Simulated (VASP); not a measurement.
An input for the unnamed code (written as the equivalent of a VASP run, and not itself run):

Unnamed-code input:
```yaml
crystal:
  lattice:
    - [2.1163262, -3.6655848, 0.0000000]
    - [2.1163262, 3.6655848, 0.0000000]
    - [0.0000000, 0.0000000, 6.8428222]
  atoms:
    - { symbol: Cd, position: [0.0000000, 1.0000000, 0.0000000] }
    - { symbol: I, position: [0.3333330, 0.6666670, 0.2485821] }
    - { symbol: I, position: [0.6666670, 0.3333330, 0.7514179] }
kpoints:
  mp_grid: { grid: [6, 6, 3] }
hamiltonian:
  xc: r2scan
  pseudopotentials: { kind: paw }
scf:
  occupations: { method: gaussian, width: 0.05 }
  max_iter: 100
relax:
  max_steps: 60
  f_tol: 0.02
  cell: {}
output: { forces: true, stress: true, eigenvalues: true }
```

Question: Write the VASP files for the same calculation (r2SCAN).

Answer: One answer among several that fit: 
File KPOINTS:
```
Automatic mesh
0
Gamma
6 6 3
0 0 0
```

INCAR:
```
# general
SYSTEM   =  CdI2
PREC     =  Accurate
ENCUT    =  400
LREAL    =  .FALSE.
LASPH    =  .TRUE.

# electronic loop
EDIFF    =  1E-6
NELM     =  100
ALGO     =  Normal
LMAXMIX  =  4
LMIXTAU  =  .TRUE.

# smearing
ISMEAR   =  0
SIGMA    =  0.05

# functional
METAGGA  =  R2SCAN

# ions
IBRION   =  2
NSW      =  60
ISIF     =  3
EDIFFG   =  -0.02

# output
LWAVE    =  .FALSE.
LCHARG   =  .FALSE.
```

### POSCAR
```
CdI2
1
    2.1163261968    -3.6655847848    -0.0000000000
    2.1163261968     3.6655847848     0.0000000000
    0.0000000000     0.0000000000     6.8428222304
Cd I
1 2
Direct
  0.0000000000   1.0000000000   0.0000000000
  0.3333330000   0.6666670000   0.2485820854
  0.6666670000   0.3333330000   0.7514179146
```

POTCAR, in this order: Cd I (PBE.64 set). Program: vasp_std.

The two are equivalent in intent, not identical: each code has its own PAW files, so the cut-off isn't converted (ENCUT is set for VASP's; basis.ecutwfc is left out, and the unnamed code then takes the one that its files recommend); the unnamed code stops its SCF on the density residual and VASP on the energy change (EDIFF).

The compound is CdI2 in the 1T layered structure. This run relaxes it. Symmetry was kept, so distortions that lower it aren't found. The start is the result of an earlier pass.
